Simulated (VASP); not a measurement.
Computed with PBE GGA, VASP's PBE PAW potentials (set 64) (plane waves; VASP).

VASP input:

File POSCAR:
```
Hf3N4
1
   -3.4075770000     3.4075770000     3.4075770000
    3.4075770000    -3.4075770000     3.4075770000
    3.4075770000     3.4075770000    -3.4075770000
Hf N
6 8
Direct
  0.8750000000   0.2500000000   0.1250000000
  0.7500000000   0.3750000000   0.6250000000
  0.6250000000   0.7500000000   0.3750000000
  0.2500000000   0.1250000000   0.8750000000
  0.1250000000   0.8750000000   0.2500000000
  0.3750000000   0.6250000000   0.7500000000
  0.5000000000   0.0000000000   0.6336600000
  0.0000000000   0.1336600000   0.5000000000
  0.8663400000   0.8663400000   0.8663400000
  0.1336600000   0.5000000000   0.0000000000
  0.0000000000   0.6336600000   0.5000000000
  0.5000000000   0.0000000000   0.1336600000
  0.6336600000   0.5000000000   0.0000000000
  0.3663400000   0.3663400000   0.3663400000
```

### KPOINTS
```
Automatic mesh
0
Gamma
5 5 5
0 0 0
```

**INCAR**
```
ALGO=Normal
EDIFF=1E-6
ENCUT=400
GGA=PE
ISIF=2
ISMEAR=0
LASPH=T
LCHARG=F
LMAXMIX=6
LREAL=Auto
LWAVE=F
NELM=100
PREC=Accurate
SIGMA=0.01
SYSTEM=Hf3N4
```

POTCAR, in this order: Hf_pv N (PBE.64 set). Program: vasp_std.

What VASP printed:

### OSZICAR
```
       N       E                     dE             d eps       ncg     rms          rms(c)
DAV:   1     0.499164457168E+03    0.49916E+03   -0.48067E+04  1200   0.136E+03
DAV:   2    -0.140262430154E+03   -0.63943E+03   -0.61703E+03  1544   0.372E+02
DAV:   3    -0.174788616324E+03   -0.34526E+02   -0.34310E+02  1424   0.754E+01
DAV:   4    -0.175342826386E+03   -0.55421E+00   -0.55255E+00  1416   0.105E+01
DAV:   5    -0.175356171475E+03   -0.13345E-01   -0.13325E-01  1440   0.131E+00    0.116E+02
DAV:   6    -0.149214690775E+03    0.26141E+02   -0.16900E+02  1300   0.382E+01    0.101E+02
DAV:   7    -0.148540570208E+03    0.67412E+00   -0.11218E+01  1352   0.133E+01    0.652E+01
DAV:   8    -0.148450842624E+03    0.89728E-01   -0.97535E-01  1336   0.471E+00    0.190E+01
DAV:   9    -0.148380366757E+03    0.70476E-01   -0.35969E-01  1416   0.218E+00    0.498E+00
DAV:  10    -0.148378297553E+03    0.20692E-02   -0.15477E-02  1376   0.556E-01    0.127E-01
DAV:  11    -0.148378398298E+03   -0.10074E-03   -0.13363E-03  1464   0.150E-01    0.249E-01
DAV:  12    -0.148378382936E+03    0.15362E-04   -0.68890E-05  1444   0.353E-02    0.736E-02
DAV:  13    -0.148378382908E+03    0.28493E-07   -0.70770E-06  1344   0.118E-02
   1 F= -.14837838E+03 E0= -.14837838E+03  d E =-.463303E-22
```

OUTCAR:
```
------------------------ aborting loop because EDIFF is reached ----------------------------------------
  FORCE on cell =-STRESS in cart. coord.  units (eV):
  Direction    XX          YY          ZZ          XY          YZ          ZX
  --------------------------------------------------------------------------------------
  Total      -15.1079229    -15.1079229    -15.1079229      0.0000000     -0.0000000      0.0000000
  in kB     -152.9390246   -152.9390246   -152.9390246      0.0000000     -0.0000000      0.0000000
  external PRESSURE =    -152.9390246 kB  Pullay stress =       0.0000000 kB
  volume of cell :      158.27
      direct lattice vectors                 reciprocal lattice vectors
    -3.407577000  3.407577000  3.407577000     0.000000000  0.146731827  0.146731827
     3.407577000 -3.407577000  3.407577000     0.146731827  0.000000000  0.146731827
     3.407577000  3.407577000 -3.407577000     0.146731827  0.146731827  0.000000000
 POSITION                                       TOTAL-FORCE (eV/Angst)
 -----------------------------------------------------------------------------------
     -1.70379      2.55568      3.40758        -0.000000     -0.000000      0.000000
      0.85189      3.40758      1.70379        -0.000000     -0.000000      0.000000
      1.70379      0.85189      3.40758        -0.000000     -0.000000      0.000000
      2.55568      3.40758     -1.70379        -0.000000     -0.000000      0.000000
      3.40758     -1.70379      2.55568        -0.000000     -0.000000      0.000000
      3.40758      1.70379      0.85189        -0.000000     -0.000000      0.000000
      0.45546      3.86303     -0.45546        -0.147592     -0.147592      0.147592
      2.15925      1.24833     -1.24833        -0.147592      0.147592     -0.147592
      2.95212      2.95212      2.95212         0.147592      0.147592      0.147592
      1.24833     -1.24833      2.15925         0.147592     -0.147592     -0.147592
      3.86303     -0.45546      0.45546        -0.147592      0.147592     -0.147592
     -1.24833      2.15925      1.24833        -0.147592     -0.147592      0.147592
     -0.45546      0.45546      3.86303         0.147592     -0.147592     -0.147592
      1.24833      1.24833      1.24833         0.147592      0.147592      0.147592
 -----------------------------------------------------------------------------------
    total drift:                                0.000002      0.000002      0.000002
  FREE ENERGIE OF THE ION-ELECTRON SYSTEM (eV)
  ---------------------------------------------------
  free  energy   TOTEN  =      -148.3783829076 eV

  energy  without entropy=     -148.3783829076  energy(sigma->0) =     -148.37838291
```
(Selected blocks of OUTCAR.)

At this cut-off the stress carries a Pulay error, which pulls relaxed volumes low.

The structure comes from a computed database's Hf3N4 entry, a phase known from measurement. The cell was not relaxed at this level.
